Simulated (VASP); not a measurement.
# CsPbBr3 (Imma) in VASP: single point with LDA

Aim: the single point of CsPbBr3 with LDA.

Everything below comes from runs of VASP 6.6.1. Logs are shortened: lines on timing, memory, paths and dates and some standing lists are left out, and cuts for length are marked.

### 1 The cell of the first run

The structure is orthorhombic, space group Imma (No. 74). Conventional cell: a = 8.159 Å, b = 11.538 Å, c = 8.159 Å, α = 90.00°, β = 90.00°, γ = 90.00°. Cs (site symmetry mm2) has 12 Br at 4.00 to 4.16 Å and 8 Pb at 5.00 Å within 5.2 Å. Within 3.8 Å of Pb (site symmetry 2/m) lie 6 Br at 2.89 Å. Br (site symmetry mm2) has 2 Pb at 2.89 Å within 3.8 Å. Br (site symmetry 2) has 2 Pb at 2.89 Å within 3.8 Å.

### 2 Single point, LDA (atoms displaced along a vibrational mode)

Contents of INCAR:

```
SYSTEM = CsPbBr3
PREC = Accurate
ENCUT = 520
EDIFF = 1E-6
ISMEAR = 0
SIGMA = 0.02
LREAL = .FALSE.
LASPH = .TRUE.
NELM = 100
ALGO = Normal
ISIF = 2
LWAVE = .FALSE.
LCHARG = .TRUE.
LVHAR = .TRUE.
NBANDS = 55
KPAR = 4
```

Contents of KPOINTS:

```
Automatic mesh
0
G
  8 8 8
  0 0 0
```

Contents of POSCAR:

```
CsPbBr3
1.0
    5.7690154093      5.7690154093      0.0000000000
    5.7690154093      0.0000000000      5.7690154093
    5.7690154093      0.0000000000     -5.7690154093
Cs Pb Br
2 2 6
Direct
    0.0000000000      0.0000000000      0.0000000000
    0.0000000000      0.5000000000      0.5000000000
    0.5000000000      0.2500000000      0.7500000000
    0.5000000000      0.7500000000      0.2500000000
    0.5098055801      0.4901944199      0.4901944199
    0.4901944199      0.0098055801      0.0098055801
    0.0000000000      0.5049027900     -0.0049027900
    0.0000000000     -0.0049027900      0.5049027900
    0.5000000000      0.5049027900     -0.0049027900
    0.5000000000     -0.0049027900      0.5049027900
```

Potentials or basis: VASP PAW LDA potentials, release 64 (Cs_sv, Pb_d, Br).

Run with:

```bash
> cat potpaw_LDA.64/Cs_sv/POTCAR potpaw_LDA.64/Pb_d/POTCAR potpaw_LDA.64/Br/POTCAR > POTCAR
> mpirun -np 4 vasp_std > vasp.out
```

OUTCAR:

```text
SYSTEM = CsPbBr3
   PREC = Accurate
   ENCUT = 520
   EDIFF = 1E-6
   ISMEAR = 0
   LREAL = .FALSE.
   LASPH = .TRUE.
   NELM = 100
   ISIF = 2

 ion  position               nearest neighbor table
   1  0.000  0.000  0.000-
   2  0.000  0.500  0.500-
   3  0.500  0.250  0.750-   8 2.89   9 2.89  10 2.89   7 2.89   5 2.89   6 2.89
   4  0.500  0.750  0.250-   7 2.89   9 2.89  10 2.89   8 2.89   5 2.89   6 2.89
   5  0.510  0.490  0.490-   3 2.89   4 2.89
   6  0.490  0.010  0.010-   3 2.89   4 2.89
   7  0.000  0.505  0.995-   3 2.89   4 2.89
   8  0.000  0.995  0.505-   4 2.89   3 2.89
   9  0.500  0.505  0.995-   3 2.89   4 2.89
  10  0.500  0.995  0.505-   3 2.89   4 2.89

  LATTYP: Found a face centered cubic cell.
 ALAT       =    11.5380308186

  Lattice vectors:

 A1 = (   5.7690154093,   5.7690154093,   0.0000000000)
 A2 = (   5.7690154093,   0.0000000000,  -5.7690154093)
 A3 = (   0.0000000000,   5.7690154093,  -5.7690154093)

Analysis of symmetry for initial positions (statically):
=====================================================================
 Subroutine PRICEL returns:
 Original cell was already a primitive cell.

 Routine SETGRP: Setting up the symmetry group for a
 face centered cubic supercell.

 Subroutine GETGRP returns: Found  8 space group operations
 (whereof  4 operations were pure point group operations)
 out of a pool of 48 trial point group operations.

The static configuration has the point symmetry C_2v.
 The point group associated with its full space group is D_2h.

Analysis of symmetry for dynamics (positions and initial velocities):
=====================================================================
 Subroutine PRICEL returns:
 Original cell was already a primitive cell.

 Routine SETGRP: Setting up the symmetry group for a
 face centered cubic supercell.

 Subroutine GETGRP returns: Found  8 space group operations
 (whereof  4 operations were pure point group operations)
 out of a pool of 48 trial point group operations.

The dynamic configuration has the point symmetry C_2v.
 The point group associated with its full space group is D_2h.

 Subroutine INISYM returns: Found  8 space group operations
 (whereof  4 operations are pure point group operations),
 and found     1 'primitive' translations

----------------------------------------------------------------------------------------

                                     Primitive cell

  volume of cell :     384.0034

  direct lattice vectors                    reciprocal lattice vectors
     5.769015409  5.769015409  0.000000000     0.000000000  0.173339804  0.000000000
     5.769015409  0.000000000  5.769015409     0.086669902 -0.086669902  0.086669902
     5.769015409  0.000000000 -5.769015409     0.086669902 -0.086669902 -0.086669902

  length of vectors
     8.158619833  8.158619833  8.158619833     0.173339804  0.150116674  0.150116674

  position of ions in fractional coordinates (direct lattice)
     0.000000000  0.000000000  0.000000000
     0.000000000  0.500000000  0.500000000
     0.500000000  0.250000000  0.750000000
     0.500000000  0.750000000  0.250000000
     0.509805580  0.490194420  0.490194420
     0.490194420  0.009805580  0.009805580
     0.000000000  0.504902790  0.995097210
     0.000000000  0.995097210  0.504902790
     0.500000000  0.504902790  0.995097210
     0.500000000  0.995097210  0.504902790

  ion indices of the primitive-cell ions
   primitive index   ion index
                 1           1
                 2           2
                 3           3
                 4           4
                 5           5
                 6           6
                 7           7
                 8           8
                 9           9
                10          10

----------------------------------------------------------------------------------------

 KPOINTS: Automatic mesh

Automatic generation of k-mesh.
 Grid dimensions read from file:
 generate k-points for:    8    8    8

 Generating k-lattice:

  Cartesian coordinates                     Fractional coordinates (reciprocal lattice)
     0.000000000  0.021667475  0.000000000     0.125000000  0.000000000  0.000000000
     0.010833738 -0.010833738  0.010833738     0.000000000  0.125000000  0.000000000
     0.010833738 -0.010833738 -0.010833738     0.000000000  0.000000000  0.125000000

  Length of vectors
     0.021667475  0.018764584  0.018764584

  Shift w.r.t. Gamma in fractional coordinates (k-lattice)
     0.000000000  0.000000000  0.000000000

 Subroutine IBZKPT returns following result:
 ===========================================

 Found     95 irreducible k-points:

 Following reciprocal coordinates:
            Coordinates               Weight
  0.000000  0.000000  0.000000      1.000000
  0.125000  0.000000  0.000000      4.000000
  0.000000 -0.125000  0.125000      2.000000
  0.250000  0.000000  0.000000      4.000000
  0.000000 -0.250000  0.250000      2.000000
  0.375000  0.000000  0.000000      4.000000
[... 16 lines left out ...]
 -0.125000  0.500000  0.375000      4.000000
  0.000000  0.250000  0.000000      4.000000
 [... further k-points ...]
   k-points           NKPTS =     95   k-points in BZ     NKDIM =     95   number of bands    NBANDS=     55
   number of dos      NEDOS =    301   number of ions     NIONS =     10
   total plane-waves  NPLWV = 262144
   dimension x,y,z NGX =    64 NGY =   64 NGZ =   64
   dimension x,y,z NGXF=   128 NGYF=  128 NGZF=  128
   ions per type =               2   2   6
   NGX,Y,Z   is equivalent  to a cutoff of  13.04, 13.04, 13.04 a.u.
   NGXF,Y,Z  is equivalent  to a cutoff of  26.08, 26.08, 26.08 a.u.
 SYSTEM =  CsPbBr3
   PREC   = accura    normal or accurate (medium, high low for compatibility)
   ISTART =      0    job   : 0-new  1-cont  2-samecut
   ICHARG =      2    charge: 1-file 2-atom 10-const
   ISPIN  =      1    spin polarized calculation?
   LNONCOLLINEAR =      F non collinear calculations
   LSORBIT =      F    spin-orbit coupling
   LASPH  =      T    aspherical Exc in radial PAW
   ENCUT  =  520.0 eV  38.22 Ry    6.18 a.u.  15.17 15.17 15.17*2*pi/ulx,y,z
   NELM   =    100;   NELMIN=  2; NELMDL= -5     # of ELM steps
   EDIFF  = 0.1E-05   stopping-criterion for ELM
   LREAL  =      F    real-space projection
   EDIFFG = 0.1E-04   stopping-criterion for IOM
   NSW    =      0    number of steps for IOM
   IBRION =     -1    ionic relax: 0-MD 1-quasi-New 2-CG
   NFREE  =      0    steps in history (QN), initial steepest desc. (CG)
   ISIF   =      2    stress and relaxation
   ISYM   =      2    0-nonsym 1-usesym 2-fastsym
   POTIM  = 0.5000    time-step for ionic-motion
   TEBEG  =    0.0;   TEEND  =   0.0 temperature during run
   PSTRESS=    0.0 pullay stress
   NELECT =      88.0000    total number of electrons
   NUPDOWN=      -1.0000    fix difference up-down
   EMIN   =  10.00;   EMAX   =-10.00  energy-range for DOS
   EFERMI =   0.00;   METHOD = LEGACY
   ISMEAR =     0;   SIGMA  =   0.02  broadening in eV -4-tet -1-fermi 0-gaus
   EFERMI_NEDOS =   21; number of points for ismear=-14 and -15
   IALGO  =     38    algorithm
   IMIX   =      4    mixing-type and parameters
     AMIX     =   0.40;   BMIX     =  1.00
     AMIX_MAG =   1.60;   BMIX_MAG =  1.00
  volume/ion in A,a.u.               =      38.40       259.14
  Fermi-wavevector in a.u.,A,eV,Ry     =   1.001822  1.893170 13.655459  1.003648
  Thomas-Fermi vector in A             =   2.134269
   LORBIT       =      0    0 simple, 1 ext, 2 COOP (PROOUT), +10 PAW based schemes
   GGA     = CA    functional components
   LHFCALC =     F    Hartree Fock is set to
   AEXX    =    0.0000 exact exchange contribution
   IVDW    =     0    specifies the selected vdW correction
   LEPSILON=     F    determine dielectric tensor
   LRPA    =     F    only Hartree local field effects (RPA)
 non-spin polarized calculation
 Gauss-broadening in eV      SIGMA  =   0.02
  energy-cutoff  :      520.00
  volume of cell :      384.00
 maximum number of plane-waves:     10417
 NGX is ok and might be reduce to    64
   NGX = 31   NGY = 31   NGZ = 31

 number of electron      88.0000007 magnetization

 Free energy of the ion-electron system (eV)
  ---------------------------------------------------
  ext. energy  EPLUGINS =         0.00000000
  ---------------------------------------------------
  free energy    TOTEN  =       -35.70583341 eV

  energy without entropy =      -35.70583341  energy(sigma->0) =      -35.70583341

 E-fermi :   1.8846     XC(G=0):  -8.2739

 val. band max:        1.7870523792   @ k =   0.0000   0.0000   0.0000
 cond. band min:       2.9264459515   @ k =   0.0000   0.0000   0.0000
 fundamental gap:      1.1393935722
 Fermi energy:         1.8845578022

 k-point     1 :       0.0000    0.0000    0.0000
  band No.  band energies     occupation
      1     -19.8469      2.00000
      2     -19.8427      2.00000
      3     -15.3104      2.00000
      4     -15.3100      2.00000
      5     -15.1642      2.00000
      6     -15.1641      2.00000
[... 47 lines left out ...]
     54       6.1063      0.00000
     55       6.5188      0.00000

 k-point     2 :       0.1250    0.0000    0.0000
  band No.  band energies     occupation
      1     -19.8466      2.00000
      2     -19.8429      2.00000
      3     -15.3100      2.00000
      4     -15.2977      2.00000
      5     -15.1804      2.00000
      6     -15.1641      2.00000
[... 47 lines left out ...]
     54       6.2221      0.00000
     55       6.5927      0.00000

 k-point     3 :       0.0000   -0.1250    0.1250
  band No.  band energies     occupation
      1     -19.8466      2.00000
      2     -19.8429      2.00000
      3     -15.3103      2.00000
      4     -15.2974      2.00000
      5     -15.1802      2.00000
      6     -15.1642      2.00000
[... 1152 lines left out ...]
 k-point    23 :      -0.1250    0.5000    0.3750
  band No.  band energies     occupation
      1     -19.8452      2.00000
      2     -19.8439      2.00000
      3     -15.3053      2.00000
      4     -15.2669      2.00000
      5     -15.2233      2.00000
      6     -15.1706      2.00000
[... 47 lines left out ...]
     54       6.8163      0.00000
     55       6.8315      0.00000

 k-point    24 :       0.0000    0.2500    0.0000
  band No.  band energies     occupation
      1     -19.8462      2.00000
      2     -19.8432      2.00000
      3     -15.2912      2.00000
      4     -15.2909      2.00000
      5     -15.1882      2.00000
      6     -15.1880      2.00000
[... 47 lines left out ...]
     54       6.3810      0.00000
     55       6.6904      0.00000

 [... further k-points ...]
[... 5 lines left out ...]
  --------------------------------------------------------------------------------------
  -------------------------------------------------------------------------------------
  Total        0.0846988      0.0846988      0.0614034     -0.0063519      0.0000000      0.0000000
  in kB        0.3533888      0.3533888      0.2561933     -0.0265022      0.0000000      0.0000000
  external PRESSURE =       0.3209903 kB  Pullay stress =       0.0000000 kB

 VOLUME and BASIS-vectors are now :
 -----------------------------------------------------------------------------
  energy-cutoff  :      520.00
  volume of cell :      384.00
      direct lattice vectors                 reciprocal lattice vectors
     5.769015409  5.769015409  0.000000000     0.000000000  0.173339804  0.000000000
     5.769015409  0.000000000  5.769015409     0.086669902 -0.086669902  0.086669902
     5.769015409  0.000000000 -5.769015409     0.086669902 -0.086669902 -0.086669902

 POSITION                                       TOTAL-FORCE (eV/Angst)
 -----------------------------------------------------------------------------------
      0.00000      0.00000      0.00000        -0.000185      0.000185     -0.000000
      5.76902      0.00000      0.00000         0.000185     -0.000185     -0.000000
      8.65352      2.88451     -2.88451         0.000000     -0.000000     -0.000000
      8.65352      2.88451      2.88451         0.000000     -0.000000     -0.000000
      8.59695      2.94108      0.00000        -0.020858      0.020858     -0.000000
      2.94108      2.82794      0.00000         0.020858     -0.020858     -0.000000
      8.65352      0.00000     -2.82794         0.000000     -0.000000      0.021099
      8.65352      0.00000      2.82794         0.000000      0.000000     -0.021099
     11.53803      2.88451     -2.82794         0.000000      0.000000      0.021099
     11.53803      2.88451      2.82794         0.000000      0.000000     -0.021099
 -----------------------------------------------------------------------------------
    total drift:                                0.000000     -0.000000      0.000000

  FREE ENERGIE OF THE ION-ELECTRON SYSTEM (eV)
  ---------------------------------------------------
  free  energy   TOTEN  =       -35.7058334130 eV

  energy  without entropy=      -35.7058334130  energy(sigma->0) =      -35.70583341
```

Wall time 6.4 min (4 MPI ranks of Intel Xeon 6975P-C (Granite Rapids), shared host); peak memory 1.6 GiB.

What came out:

* Free energy: -35.7058 eV
* Pressure: 0.0 GPa
* Largest force: 0.029 eV/Å
* Band gap on the k mesh: 1.14 eV

Forces in eV/Å, atoms in the order of the input:
```
Cs   0.000  0.000  0.000
Cs   0.000  0.000  0.000
Pb   0.000  0.000  0.000
Pb   0.000  0.000  0.000
Br  -0.021  0.021  0.000
Br   0.021 -0.021  0.000
Br   0.000  0.000  0.021
Br   0.000  0.000 -0.021
Br   0.000  0.000  0.021
Br   0.000  0.000 -0.021
```

Levels at points of the mesh, in eV from the valence-band top:
```
           k point  band 41  band 42  band 43  band 44  band 45  band 46  band 47  band 48
(0.00, 0.00, 0.00)    -1.98    -1.98    -1.98     0.00     1.14     1.14     1.14     2.40
(0.50, 0.00, 0.00)    -2.53    -2.00    -1.62    -0.80     1.77     1.77     2.32     3.96
(0.00, 0.50, 0.50)    -2.53    -2.00    -1.63    -0.80     1.77     1.78     2.32     3.96
(0.00, 0.50, 0.00)    -2.28    -2.28    -2.23    -2.23     3.35     3.35     3.42     3.43
(0.50, 0.50, 0.00)    -2.28    -2.28    -2.21    -2.21     3.35     3.35     3.43     3.43
```

Caveat: the cell differs from its parent crystal (atoms displaced along a vibrational mode); spin-orbit coupling is left out, which moves the levels of the heavy elements. A k mesh can miss the band edges.
